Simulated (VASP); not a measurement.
Method: AM05 GGA, VASP's PBE PAW potentials (set 64) (plane waves; VASP 6.6.1).

VASP input:

### POSCAR
```
Pt3Ti
1
    3.9672964575     0.0000000000     0.0000000000
    0.0000000000     3.9672964575     0.0000000000
    0.0000000000     0.0000000000     3.9672964575
Ti Pt
1 3
Direct
  0.0000000000   0.0000000000   0.0000000000
  0.0000000000   0.5000000000   0.5000000000
  0.5000000000   0.0000000000   0.5000000000
  0.5000000000   0.5000000000   0.0000000000
```

### INCAR
```
ALGO  =  Normal
EDIFF  =  1E-7
ENCUT  =  520
GGA  =  AM
ISIF  =  2
ISMEAR  =  1
LASPH  =  T
LCHARG  =  F
LMAXMIX  =  6
LREAL  =  F
LWAVE  =  F
NELM  =  100
PREC  =  Accurate
SIGMA  =  0.1
SYSTEM  =  Pt3Ti
```

KPOINTS:
```
Automatic mesh
0
Gamma
8 8 8
0 0 0
```

POTCAR, in this order: Ti_sv Pt (PBE.64 set). Program: vasp_std.

Unless said otherwise, spin-orbit coupling is left out, though it shifts the bands of the heavy elements here.

Question: Predict the energy per atom (σ→0), pressure, band gap (on the k-mesh).

Answer: 
```json
{
 "energy per atom (σ→0)": "-7.858 eV/atom",
 "band gap (on the k-mesh)": "none (metal, semimetal or under 0.01 eV)",
 "pressure": "-135.2 kbar"
}
```

### OSZICAR
```
...
DAV:  12    -0.314327669721E+02    0.17429E-02   -0.14166E-02  2514   0.692E-01    0.113E-01
DAV:  13    -0.314326990276E+02    0.67944E-04   -0.29103E-04  2278   0.117E-01    0.552E-02
DAV:  14    -0.314327005466E+02   -0.15190E-05   -0.35352E-05  2222   0.443E-02    0.512E-02
DAV:  15    -0.314326766969E+02    0.23850E-04   -0.12791E-04  2603   0.702E-02    0.716E-03
DAV:  16    -0.314326774051E+02   -0.70814E-06   -0.26482E-06  2362   0.103E-02    0.609E-03
DAV:  17    -0.314326775452E+02   -0.14017E-06   -0.10520E-06  2137   0.751E-03    0.162E-03
DAV:  18    -0.314326774975E+02    0.47740E-07   -0.37430E-08   979   0.194E-03
   1 F= -.31432677E+02 E0= -.31432609E+02  d E =-.205888E-03
```

The compound is Pt3Ti in the L1_2 structure. This cell is one point of a volume scan, at 1.06 of the reference volume.
